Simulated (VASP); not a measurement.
# Ba2Zr2AsO4 (a cell with a defect) in VASP: settings compared, part 2 of 2

VASP 6.6.1. Earlier steps stand in the parts before.

**3. Single point, PBEsol**

INCAR

```
SYSTEM = Ba2Zr2AsO4
ALGO = Normal ; EDIFF = 1E-7
ENCUT = 520 ; GGA = PS
ISIF = 2 ; ISMEAR = 1
LASPH = .TRUE. ; LCHARG = .FALSE.
LREAL = .FALSE. ; LWAVE = .FALSE.
NBANDS = 46 ; NELECT = 71.0
NELM = 60 ; PREC = Accurate
SIGMA = 0.05
```

KPOINTS

```
Automatic mesh
0
Gamma
  2 2 2
  0.5 0.5 0.5
```

POSCAR

```
Ba2Zr2AsO4
1.0
    8.3619610000      0.0000000000      0.0000000000
    0.0000000000      4.1809800000      0.0000000000
    0.0000000000      0.0000000000      4.1809800000
Ba Zr O As
2 2 4 1
Direct
    0.0019820000      0.0096710000      0.9887130000
    0.4976890000      0.0262130000      0.9992490000
    0.2484070000      0.4976690000      0.4960360000
    0.7377620000      0.5051590000      0.4978430000
    0.7502590000      0.4956240000      0.0082900000
    0.9980910000      0.4948510000      0.4943510000
    0.2463560000      0.0136380000      0.5008230000
    0.7479630000      0.9959800000      0.4990510000
    0.5049570000      0.4789840000      0.5221940000
```

Potentials or basis: VASP PAW PBE potentials, release 64 (Ba_sv, Zr_sv, O, As).

Run with:

```bash
$ cat potpaw_PBE.64/Ba_sv/POTCAR potpaw_PBE.64/Zr_sv/POTCAR potpaw_PBE.64/O/POTCAR potpaw_PBE.64/As/POTCAR > POTCAR
$ mpirun -np 1 vasp_std > vasp.out
```

OUTCAR:

```text
SYSTEM = Ba2Zr2AsO4
   EDIFF = 1E-7
   ENCUT = 520
   GGA = PS
   ISIF = 2
   ISMEAR = 1
   LASPH = .TRUE.
   LREAL = .FALSE.
   NELECT = 71.0
   NELM = 60
   PREC = Accurate

 ion  position               nearest neighbor table
   1  0.002  0.010  0.989-   7 2.89   6 2.90   5 2.93   6 2.93   8 2.95   7 2.96   6 2.98   5 3.01
                             8 3.01   6 3.02   3 3.56   3 3.59   3 3.62   3 3.65   4 3.66   4 3.68
   2  0.498  0.026  0.999-   9 2.75   5 2.88   9 2.89   7 2.96   8 2.96   8 2.96   7 2.97   9 3.04
                             5 3.06   9 3.17   4 3.52   4 3.53   3 3.54   3 3.56   4 3.62   4 3.63
   3  0.248  0.498  0.496-   7 2.02   6 2.09   9 2.15   7 2.16   2 3.54   1 3.56   2 3.56   1 3.59
                             1 3.62   1 3.65   2 3.68   2 3.70
   4  0.738  0.505  0.498-   9 1.95   5 2.05   8 2.05   8 2.13   5 2.14   6 2.18   2 3.52   2 3.53
                             2 3.62   2 3.63   1 3.66   1 3.68   1 3.70   1 3.72
   5  0.750  0.496  0.008-   4 2.05   4 2.14   2 2.88   1 2.93   1 3.01   2 3.06
   6  0.998  0.495  0.494-   3 2.09   4 2.18   1 2.90   1 2.93   1 2.98   1 3.02
   7  0.246  0.014  0.501-   3 2.02   3 2.16   1 2.89   1 2.96   2 2.96   2 2.97
   8  0.748  0.996  0.499-   4 2.05   4 2.13   1 2.95   2 2.96   2 2.96   1 3.01
   9  0.505  0.479  0.522-   4 1.95   3 2.15   2 2.75   2 2.89   2 3.04   2 3.17

  LATTYP: Found a simple tetragonal cell.
 ALAT       =     4.1809800000
 C/A-ratio  =     2.0000002392

  Lattice vectors:

 A1 = (   0.0000000000,   4.1809800000,   0.0000000000)
 A2 = (   0.0000000000,   0.0000000000,   4.1809800000)
 A3 = (   8.3619610000,   0.0000000000,   0.0000000000)

Analysis of symmetry for initial positions (statically):
=====================================================================
 Subroutine PRICEL returns:
 Original cell was already a primitive cell.

 Routine SETGRP: Setting up the symmetry group for a
 simple tetragonal supercell.

 Subroutine GETGRP returns: Found  1 space group operations
 (whereof  1 operations were pure point group operations)
[... 135 lines left out ...]
   LHFCALC =     F    Hartree Fock is set to
   AEXX    =    0.0000 exact exchange contribution
   IVDW    =     0    specifies the selected vdW correction
   LEPSILON=     F    determine dielectric tensor
   LRPA    =     F    only Hartree local field effects (RPA)
 non-spin polarized calculation
 Methfessel and Paxton  Order N= 1 SIGMA  =   0.05
  energy-cutoff  :      520.00
  volume of cell :      146.17
 maximum number of plane-waves:      3933
 NGX is ok and might be reduce to    64
   NGX = 31   NGY = 15   NGZ = 15

 number of electron      71.0000002 magnetization

 Free energy of the ion-electron system (eV)
  ---------------------------------------------------
  ext. energy  EPLUGINS =         0.00000000
  ---------------------------------------------------
  free energy    TOTEN  =       -72.95882099 eV

  energy without entropy =      -72.94985310  energy(sigma->0) =      -72.95583170

 E-fermi :   4.9465     XC(G=0): -10.7714

 val. band max:        4.9446770035   @ k =   0.2500   0.2500  -0.2500
 cond. band min:       4.9810216639   @ k =   0.2500  -0.2500  -0.2500
 fundamental gap:      0.0363446605
 Fermi energy:         4.9464943359

 k-point     1 :       0.2500    0.2500    0.2500
  band No.  band energies     occupation
      1     -43.6687      2.00000
      2     -41.9990      2.00000
      3     -22.1736      2.00000
      4     -21.9672      2.00000
      5     -21.8784      2.00000
      6     -21.2750      2.00000
[... 185 lines left out ...]
     45      10.4408      0.00000
     46      11.2073      0.00000

------------------------ aborting loop because EDIFF is reached ----------------------------------------

  FORCE on cell =-STRESS in cart. coord.  units (eV):
  Direction    XX          YY          ZZ          XY          YZ          ZX
  --------------------------------------------------------------------------------------
  -------------------------------------------------------------------------------------
  Total       43.0389665     -6.5536546     -7.6207506      1.3827925     -0.9037646     -0.6789341
  in kB      471.7458610    -71.8339606    -83.5302952     15.1566519     -9.9060748     -7.4417296
  external PRESSURE =     105.4605351 kB  Pullay stress =       0.0000000 kB

 VOLUME and BASIS-vectors are now :
 -----------------------------------------------------------------------------
  energy-cutoff  :      520.00
  volume of cell :      146.17
      direct lattice vectors                 reciprocal lattice vectors
     8.361961000  0.000000000  0.000000000     0.119589173  0.000000000  0.000000000
     0.000000000  4.180980000  0.000000000     0.000000000  0.239178374  0.000000000
     0.000000000  0.000000000  4.180980000     0.000000000  0.000000000  0.239178374

 POSITION                                       TOTAL-FORCE (eV/Angst)
 -----------------------------------------------------------------------------------
      0.01657      0.04043      4.13379        -2.191774     -0.154675      0.174323
      4.16166      0.10960      4.17784         1.709570     -2.197851      0.735844
      2.07717      2.08074      2.07392       -11.278562      1.167610     -0.919899
      6.16914      2.11206      2.08147        22.231505      1.177089     -1.030642
      6.27364      2.07219      0.03466        -0.806145      0.061693     -0.486796
      8.34600      2.06896      2.06687         2.235784      0.054532      0.286581
      2.06002      0.05702      2.09393         0.091059     -0.667524     -0.116287
      6.25444      4.16417      2.08652        -0.466757      0.233426      0.098649
      4.22243      2.00262      2.18328       -11.524681      0.325700      1.258228
 -----------------------------------------------------------------------------------
    total drift:                                0.000017     -0.000066     -0.000042

  FREE ENERGIE OF THE ION-ELECTRON SYSTEM (eV)
  ---------------------------------------------------
  free  energy   TOTEN  =       -72.9588209949 eV

  energy  without entropy=      -72.9498531040  energy(sigma->0) =      -72.95583170
```

stdout:

```text
POSCAR found type information on POSCAR BaZrO As
 POSCAR found :  4 types and       9 ions
 scaLAPACK will be used
 -----------------------------------------------------------------------------
|                                                                             |
|                                                                             |
|     You enforced a specific xc type in the INCAR file but a different       |
|     I HOPE YOU KNOW WHAT YOU ARE DOING!                                     |
|                                                                             |
 -----------------------------------------------------------------------------

 LDA part: xc-table for (Slater+PW92), standard interpolation
 POSCAR, INCAR and KPOINTS ok, starting setup
 FFT: planning ... GRIDC
 FFT: planning ... GRID_SOFT
 FFT: planning ... GRID
 WAVECAR not read
 entering main loop
 the old and the new charge density differ
 old charge density:    73.00000 new   71.00000
    0.427E+01
```

Wall time 43 s (1 thread of Intel Xeon Platinum 8488C (Sapphire Rapids), shared host); peak memory 0.25 GiB.

What came out:

* Free energy: -72.9588 eV
* Largest force: 22.286 eV/Å

Forces in eV/Å, atoms in the order of the input:
```
Ba   -2.192  -0.155   0.174
Ba    1.710  -2.198   0.736
Zr  -11.279   1.168  -0.920
Zr   22.232   1.177  -1.031
O    -0.806   0.062  -0.487
O     2.236   0.055   0.287
O     0.091  -0.668  -0.116
O    -0.467   0.233   0.099
As  -11.525   0.326   1.258
```

Caveat: the k points lie up to 0.75 Å⁻¹ apart, too coarse for converged energies and pressures of a metal; the cell carries a net charge on a neutralising background, which shifts energy and pressure; the cell is charged against a uniform background, so pressure and absolute levels hang on convention; the PAW data sets were made with another functional, which shifts forces and pressure a little; spin-orbit coupling is left out, which moves the levels of the heavy elements; an odd number of electrons without spin polarisation forces a metal; a magnetic or distorted state may lie lower.
